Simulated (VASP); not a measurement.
Computed with LDA (Ceperley-Alder, Perdew-Zunger), VASP's LDA PAW potentials (set 64) (plane waves; VASP).

VASP input:

**POSCAR**
```
C
1
    3.4647798541     0.0000000000     0.0000000000
    0.0000000000     2.4504371273     0.0000000000
    0.0000000000     0.0000000000     2.5070324424
C
4
Direct
  0.0005123545   0.0000000000   0.0000000000
  0.2494876455   0.0000000000   0.5000000000
  0.5005123545   0.5000000000   0.5000000000
  0.7494876455   0.5000000000   0.0000000000
```

INCAR:
```
# general
SYSTEM              = C
PREC                = Accurate
ENCUT               = 620
LREAL               = F
LASPH               = T

# electronic loop
EDIFF               = 1E-6
NELM                = 100
ALGO                = Normal

# smearing
ISMEAR              = 0
SIGMA               = 0.05

# ions
IBRION              = 2
NSW                 = 30
ISIF                = 3
EDIFFG              = -0.01

# output
LWAVE               = F
LCHARG              = F

# other
LATTICE_CONSTRAINTS = .FALSE. .FALSE. .TRUE.
```

**KPOINTS**
```
Automatic mesh
0
Gamma
6 9 9
0 0 0
```

POTCAR, in this order: C (LDA.64 set). Program: vasp_std.

Output of the run:

**OUTCAR**
```
 ion  position               nearest neighbor table
   1  0.001  0.000  0.000-   4 1.50   4 1.50   2 1.52   2 1.52
   2  0.249  0.000  0.500-   3 1.50   3 1.50   1 1.52   1 1.52
   3  0.501  0.500  0.500-   2 1.50   2 1.50   4 1.52   4 1.52
   4  0.749  0.500  0.000-   1 1.50   1 1.50   3 1.52   3 1.52
  LATTYP: Found a simple orthorhombic cell.
 ALAT       =     2.4504371273
 B/A-ratio  =     1.0230960078
 C/A-ratio  =     1.4139435840
 Subroutine PRICEL returns following result:
  LATTYP: Found a body centered orthorhombic cell.
 ALAT       =     2.4504371273
 B/A-ratio  =     1.0230960078
 C/A-ratio  =     1.4139435840
 Subroutine GETGRP returns: Found  8 space group operations
The static configuration has the point symmetry C_2v.
 The point group associated with its full space group is D_2h.
The dynamic configuration has the point symmetry C_2v.
 Subroutine INISYM returns: Found  8 space group operations
 Subroutine IBZKPT returns following result:
 Found    100 irreducible k-points:

 Following reciprocal coordinates:
            Coordinates               Weight
  0.000000  0.000000  0.000000      1.000000
  0.166667  0.000000  0.000000      2.000000
  0.333333  0.000000  0.000000      2.000000
  0.500000  0.000000  0.000000      1.000000
  0.000000  0.111111  0.000000      2.000000
  0.166667  0.111111  0.000000      4.000000
  0.333333  0.111111  0.000000      4.000000
  0.500000  0.111111  0.000000      2.000000
  0.000000  0.222222  0.000000      2.000000
  0.166667  0.222222  0.000000      4.000000
  0.333333  0.222222  0.000000      4.000000
  0.500000  0.222222  0.000000      2.000000
  0.000000  0.333333  0.000000      2.000000
  0.166667  0.333333  0.000000      4.000000
  0.333333  0.333333  0.000000      4.000000
  0.500000  0.333333  0.000000      2.000000
...
```

File OSZICAR:
```
       N       E                     dE             d eps       ncg     rms          rms(c)
DAV:   1     0.337743560249E+02    0.33774E+02   -0.10085E+04  2400   0.154E+03
DAV:   2    -0.398095640206E+02   -0.73584E+02   -0.67902E+02  3340   0.234E+02
DAV:   3    -0.423092707928E+02   -0.24997E+01   -0.24853E+01  3100   0.410E+01
DAV:   4    -0.423307908811E+02   -0.21520E-01   -0.21477E-01  3008   0.430E+00
DAV:   5    -0.423311430530E+02   -0.35217E-03   -0.35200E-03  2996   0.492E-01    0.870E+00
DAV:   6    -0.409220532915E+02    0.14091E+01   -0.98020E-01  2624   0.794E+00    0.505E+00
DAV:   7    -0.404344324356E+02    0.48762E+00   -0.10978E+00  2732   0.852E+00    0.114E+00
DAV:   8    -0.404339831552E+02    0.44928E-03   -0.20209E-02  2932   0.125E+00    0.490E-02
DAV:   9    -0.404339670579E+02    0.16097E-04   -0.24762E-04  2884   0.141E-01    0.251E-02
DAV:  10    -0.404339714248E+02   -0.43668E-05   -0.72466E-06  2980   0.239E-02    0.347E-03
DAV:  11    -0.404339710965E+02    0.32826E-06   -0.81667E-07  2032   0.786E-03
   1 F= -.40433971E+02 E0= -.40433971E+02  d E =-.404340E+02
```

### OUTCAR
```
------------------------ aborting loop because EDIFF is reached ----------------------------------------
  FORCE on cell =-STRESS in cart. coord.  units (eV):
  Direction    XX          YY          ZZ          XY          YZ          ZX
  --------------------------------------------------------------------------------------
  Total        3.3741044      3.8245899     -0.0130417      0.0000000      0.0000000      0.0000000
  in kB      253.9743963    287.8831840     -0.9816689      0.0000000      0.0000000      0.0000000
  external PRESSURE =     180.2919705 kB  Pullay stress =       0.0000000 kB
  volume of cell :       21.29
      direct lattice vectors                 reciprocal lattice vectors
     3.464779854  0.000000000  0.000000000     0.288618626  0.000000000  0.000000000
     0.000000000  2.450437127  0.000000000     0.000000000  0.408090454  0.000000000
     0.000000000  0.000000000  2.507032442     0.000000000  0.000000000  0.398877965
 POSITION                                       TOTAL-FORCE (eV/Angst)
 -----------------------------------------------------------------------------------
      0.00178      0.00000      0.00000         0.002200     -0.000000      0.000000
      0.86442      0.00000      1.25352        -0.002200      0.000000      0.000000
      1.73417      1.22522      1.25352         0.002200      0.000000      0.000000
      2.59681      1.22522      0.00000        -0.002200      0.000000      0.000000
 -----------------------------------------------------------------------------------
    total drift:                               -0.000000     -0.000000     -0.000000
  FREE ENERGIE OF THE ION-ELECTRON SYSTEM (eV)
  ---------------------------------------------------
  free  energy   TOTEN  =       -40.4339710965 eV

  energy  without entropy=      -40.4339710965  energy(sigma->0) =      -40.43397110

 reached required accuracy - stopping structural energy minimisation
```
(Selected blocks of OUTCAR.)

OUTCAR:
```
 val. band max:       10.7874065203   @ k =   0.0000   0.0000   0.0000

 cond. band min:      14.6920639116   @ k =   0.1667   0.0000   0.0000


 Fermi energy:        11.0347388593

 k-point     1 :       0.0000    0.0000    0.0000
  band No.  band energies     occupation
      1     -11.5101      2.00000
      2      -2.3817      2.00000
      3      -2.1513      2.00000
      4       3.6142      2.00000
      5       4.1390      2.00000
      6      10.5610      2.00000
      7      10.6798      2.00000
      8      10.7874      2.00000
      9      14.8540      0.00000
     10      15.8357      0.00000
     11      16.1371      0.00000
     12      16.2816      0.00000

 k-point     2 :       0.1667    0.0000    0.0000
  band No.  band energies     occupation
      1     -11.2389      2.00000
      2      -4.9486      2.00000
      3       0.6580      2.00000
      4       3.8845      2.00000
      5       4.4022      2.00000
      6       9.5172      2.00000
      7       9.7592      2.00000
      8      10.1982      2.00000
      9      14.6921      0.00000
     10      16.0851      0.00000
     11      16.6343      0.00000
     12      17.4150      0.00000

 k-point     3 :       0.3333    0.0000    0.0000
  band No.  band energies     occupation
      1     -10.4280      2.00000
      2      -7.2481      2.00000
      3       3.6117      2.00000
      4       4.6847      2.00000
      5       5.1790      2.00000
      6       7.6722      2.00000
      7       8.0451      2.00000
      8       8.6151      2.00000
      9      14.7325      0.00000
     10      15.6065      0.00000
     11      18.5092      0.00000
     12      19.9428      0.00000

 k-point     4 :       0.5000    0.0000    0.0000
  band No.  band energies     occupation
      1      -9.0898      2.00000
      2      -9.0898      2.00000
      3       5.9770      2.00000
      4       5.9770      2.00000
      5       6.3428      2.00000
      6       6.3428      2.00000
...
```

The compound is C in the diamond structure. This cell is a film held at an in-plane strain of -2 % and -2 %.
